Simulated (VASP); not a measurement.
These are vdW-DF-cx, VASP's PBE PAW potentials (set 64) (plane waves; VASP) values and carry that method's errors.

VASP ran on this input.

**POSCAR**
```
MnO2
1
    4.3804390355     0.0000000000     0.0000000000
    0.0000000000     4.3804390355     0.0000000000
    0.0000000000     0.0000000000     2.8436029996
Mn O
2 4
Direct
  0.0000000000   0.0000000000   0.0000000000
  0.5000000000   0.5000000000   0.5000000000
  0.3032167618   0.3032167618   0.0000000000
  0.8032167618   0.1967832382   0.5000000000
  0.1967832382   0.8032167618   0.5000000000
  0.6967832382   0.6967832382   0.0000000000
```

**INCAR**
```
AGGAC = 0.0
ALGO = Normal
EDIFF = 1E-7
ENCUT = 520
GGA = CX
ICHARG = 11
ISMEAR = 0
ISPIN = 2
LASPH = .TRUE.
LCHARG = .FALSE.
LMAXMIX = 4
LORBIT = 11
LREAL = .FALSE.
LUSE_VDW = .TRUE.
LWAVE = .FALSE.
MAGMOM = 2.4 -2.4 -0.0 0.0 0.0 -0.0
NELM = 100
PREC = Accurate
SIGMA = 0.05
SYSTEM = MnO2
```

**KPOINTS**
```
k-points along high-symmetry lines
8
Line-mode
Reciprocal
  0.000000   0.000000   0.000000 ! GAMMA
  0.500000   0.500000   0.000000 ! Y

  0.500000   0.500000   0.000000 ! Y
  0.500000   0.500000   0.000000 ! C_0

  0.500000  -0.500000   0.000000 ! SIGMA_0
  0.000000   0.000000   0.000000 ! GAMMA

  0.000000   0.000000   0.000000 ! GAMMA
  0.000000   0.000000   0.500000 ! Z

  0.000000   0.000000   0.500000 ! Z
  0.500000  -0.500000   0.500000 ! A_0

  0.500000   0.500000   0.500000 ! E_0
  0.500000   0.500000   0.500000 ! T

  0.500000   0.500000   0.500000 ! T
  0.500000   0.500000   0.000000 ! Y

  0.000000   0.000000   0.000000 ! GAMMA
  0.500000   0.000000   0.000000 ! S

  0.500000   0.000000   0.000000 ! S
  0.500000   0.000000   0.500000 ! R

  0.500000   0.000000   0.500000 ! R
  0.000000   0.000000   0.500000 ! Z

  0.000000   0.000000   0.500000 ! Z
  0.500000   0.500000   0.500000 ! T
```

POTCAR, in this order: Mn_pv O (PBE.64 set). Program: vasp_std. Read from the step before: CHGCAR.

The run wrote:

File OUTCAR:
```
 ion  position               nearest neighbor table
   1  0.000  0.000  0.000-   4 1.87   5 1.87   4 1.87   5 1.87   3 1.88   6 1.88
   2  0.500  0.500  0.500-   3 1.87   6 1.87   3 1.87   6 1.87   5 1.88   4 1.88
   3  0.303  0.303  0.000-   2 1.87   2 1.87   1 1.88
   4  0.803  0.197  0.500-   1 1.87   1 1.87   2 1.88
   5  0.197  0.803  0.500-   1 1.87   1 1.87   2 1.88
   6  0.697  0.697  0.000-   2 1.87   2 1.87   1 1.88
  LATTYP: Found a simple tetragonal cell.
 ALAT       =     4.3804390355
 C/A-ratio  =     0.6491593597
 Subroutine PRICEL returns:
 Original cell was already a primitive cell.
 Subroutine GETGRP returns: Found 16 space group operations
The static configuration has the point symmetry D_2h.
 The point group associated with its full space group is D_4h.
The dynamic configuration has the point symmetry D_2h.
The overall configuration has the point symmetry D_2h.
 Subroutine INISYM returns: Found 16 space group operations
   k-points           NKPTS =     88   k-points in BZ     NKDIM =     88   number of bands    NBANDS=     30
   number of dos      NEDOS =    301   number of ions     NIONS =      6
   total plane-waves  NPLWV =  31104
   dimension x,y,z NGX =    36 NGY =   36 NGZ =   24
   dimension x,y,z NGXF=    72 NGYF=   72 NGZF=   48
   ions per type =               2   4
   PREC   = accura    normal or accurate (medium, high low for compatibility)
...
```

File OSZICAR:
```
       N       E                     dE             d eps       ncg     rms          rms(c)
DAV:   1     0.595779098339E+03    0.59578E+03   -0.29349E+04 10712   0.205E+03
DAV:   2     0.195997748873E+02   -0.57618E+03   -0.54982E+03 11690   0.570E+02
DAV:   3    -0.332590453597E+02   -0.52859E+02   -0.50147E+02 13328   0.168E+02
DAV:   4    -0.354025764301E+02   -0.21435E+01   -0.17441E+01 12110   0.299E+01
DAV:   5    -0.354535028527E+02   -0.50926E-01   -0.49702E-01 11694   0.453E+00
DAV:   6    -0.354562339778E+02   -0.27311E-02   -0.27275E-02 11472   0.706E-01
DAV:   7    -0.354563333443E+02   -0.99366E-04   -0.99365E-04 12836   0.129E-01
DAV:   8    -0.354563391081E+02   -0.57638E-05   -0.57629E-05 11594   0.223E-02
DAV:   9    -0.354563391594E+02   -0.51323E-07   -0.51592E-07  9410   0.443E-03
   1 F= -.35456339E+02 E0= -.35455252E+02  d E =-.217380E-02  mag=     0.0000
```

### OUTCAR
```



 magnetization (x)

# of ion       s       p       d       tot
------------------------------------------
    1        0.015   0.019   2.284   2.318
    2       -0.015  -0.019  -2.284  -2.318
    3       -0.001   0.014   0.000   0.013
    4        0.001  -0.014   0.000  -0.013
    5        0.001  -0.014   0.000  -0.013
    6       -0.001   0.014   0.000   0.013
--------------------------------------------------
tot          0.000   0.000  -0.000  -0.000
```
(Selected blocks of OUTCAR.)

**OUTCAR**
```
 val. band max:        5.3929437983   @ k =   0.5000   0.5000   0.2143

 cond. band min:       5.4228536225   @ k =   0.5000   0.5000   0.1429



 spin component 1

 k-point     1 :       0.0000    0.0000    0.0000
  band No.  band energies     occupation
      1     -44.9138      1.00000
      2     -44.8162      1.00000
      3     -44.7530      1.00000
      4     -42.2382      1.00000
      5     -42.2128      1.00000
      6     -42.1854      1.00000
      7     -14.5467      1.00000
      8     -12.5958      1.00000
      9     -12.2744      1.00000
     10     -12.1753      1.00000
     11      -2.4533      1.00000
     12      -1.6043      1.00000
     13      -1.0639      1.00000
     14      -0.3050      1.00000
     15       0.1826      1.00000
     16       1.3497      1.00000
     17       1.4194      1.00000
     18       1.9696      1.00000
     19       3.2206      1.00000
     20       3.3201      1.00000
     21       3.8124      1.00000
     22       3.9331      1.00000
     23       4.2811      1.00000
     24       4.3318      1.00000
     25       4.9923      1.00000
     26       5.1625      1.00000
     27       5.6877      0.00000
     28       6.6483      0.00000
     29       7.3666      0.00000
     30       8.6555      0.00000

 k-point     2 :       0.0714    0.0714    0.0000
  band No.  band energies     occupation
      1     -44.9138      1.00000
      2     -44.8162      1.00000
      3     -44.7530      1.00000
      4     -42.2382      1.00000
      5     -42.2129      1.00000
      6     -42.1855      1.00000
      7     -14.5063      1.00000
      8     -12.6350      1.00000
      9     -12.2859      1.00000
     10     -12.1905      1.00000
     11      -2.3927      1.00000
     12      -1.5379      1.00000
     13      -0.9961      1.00000
     14      -0.3081      1.00000
     15       0.2106      1.00000
     16       1.1991      1.00000
     17       1.4405      1.00000
...
```

The density is held fixed in this step, so its total energy and stress have no physical meaning. The site moments are summed over the k-points of the path only, not over a regular mesh.

The run gives a metal, not a small-gap insulator: band 26 is filled at Γ but empty at (0.5, 0.5, 0). The "val. band max" and "cond. band min" are just the highest filled and lowest empty levels among the sampled k-points, so their difference is not a band gap.

The compound is MnO2 in the rutile structure, with a collinear antiferromagnetic order set on the two Mn sites. It was relaxed first.
